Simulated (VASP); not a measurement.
OSZICAR of a VASP run on Fe (bcc):

File OSZICAR:
```
       N       E                     dE             d eps       ncg     rms          rms(c)
DAV:   1     0.131382358952E+02    0.13138E+02   -0.35102E+03 23508   0.866E+02
DAV:   2    -0.894859580733E+01   -0.22087E+02   -0.21040E+02 22516   0.119E+02
DAV:   3    -0.919592809057E+01   -0.24733E+00   -0.24654E+00 25191   0.172E+01
DAV:   4    -0.919711194910E+01   -0.11839E-02   -0.11838E-02 24680   0.111E+00
DAV:   5    -0.919712389954E+01   -0.11950E-04   -0.11951E-04 24466   0.989E-02    0.104E+01
DAV:   6    -0.829240667008E+01    0.90472E+00   -0.15723E+01 23665   0.611E+01    0.625E+00
DAV:   7    -0.815711130529E+01    0.13530E+00   -0.13229E+00 23643   0.170E+01    0.324E+00
DAV:   8    -0.814954194679E+01    0.75694E-02   -0.10056E-02 26821   0.889E-01    0.110E+00
DAV:   9    -0.814280353741E+01    0.67384E-02   -0.96630E-03 28967   0.907E-01    0.258E-01
DAV:  10    -0.814255137186E+01    0.25217E-03   -0.11762E-03 23109   0.413E-01    0.674E-02
DAV:  11    -0.814257034309E+01   -0.18971E-04   -0.32608E-05 23577   0.794E-02    0.433E-02
DAV:  12    -0.814257023532E+01    0.10778E-06   -0.34649E-06 23218   0.308E-02
   1 F= -.81425702E+01 E0= -.81423543E+01  d E =-.647765E-03  mag=     2.0001
```

Q: Which electronic solver shows in the log?

A: It is blocked Davidson (ALGO = Normal, or the opening steps of other solvers). The INCAR had ALGO = Normal.

Q: How was spin treated?

A: Collinear spin (ISPIN = 2): the summary line carries one mag value, 2.00 μB in the cell.

Q: Can the final energy be trusted as converged?

A: The run converged. It stopped with EDIFF = 1E-6, NELM = 100 (PBE GGA, plane waves, VASP's PBE PAW potentials (set 64)).

The compound is Fe in the bcc structure. The cell was not relaxed at this level, and it is slightly strained from cubic to body-centred orthorhombic, with one atom per primitive cell. The run is one of a series of settings (NUPDOWN = 2 against the base run), some of them coarse on purpose. The total moment is imposed (NUPDOWN), so this need not be the lowest spin state.
